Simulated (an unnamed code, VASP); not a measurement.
Two plane-wave programs on SnSeS

```xyz
3
Lattice="3.9324 0.0000 0.0000 -1.9662 3.2434 0.0000 0.0000 0.0000 32.0000" Properties=species:S:1:pos:R:3 pbc="T T T"
Sn    0.0000    0.0055   16.0522
S     0.0000    2.1591   17.4847
Se    1.9662    1.0788   14.4631
```

Change from the starting cell: strain along x +0.050, atoms relaxed.

Alike in both runs: functional PBE; dispersion D3(BJ); k mesh 9 × 9 × 1; occupations gaussian, width 0.02 eV; no spin polarisation.

The unnamed code relaxed the structure, and its values are those at the end. VASP's run is a single point on that final structure, the one shown.

|  | VASP | unnamed code |
| --- | --- | --- |
| version | VASP 6.6.1 | unnamed code |
| potentials or method | VASP PAW PBE potentials, release 64 (Sn_d, S, Se) | scalar-relativistic, plane waves, PAW |
| plane-wave cutoff (eV) | 520 | 420 |
| valence electrons in the cell | 26 | 36 |

The unnamed code gave:

| Property | Result |
| --- | --- |
| gap on the k mesh at the Fermi level (eV) | 0.84 |
| least direct gap on the mesh (eV) | 1.43 |
| rms of the force components (eV/Å) | 0.002 |

**Question.** What did VASP give for the same quantities?

**Answer.** gap on the k mesh at the Fermi level (eV): 0.84; least direct gap on the mesh (eV): 1.42; rms of the force components (eV/Å): 0.004.

The two sets of potentials don't hold the same shells in valence. The unnamed code warned: «stress_scf_threshold_loose».

Caveats: spin-orbit coupling is left out, which moves the levels of the heavy elements.
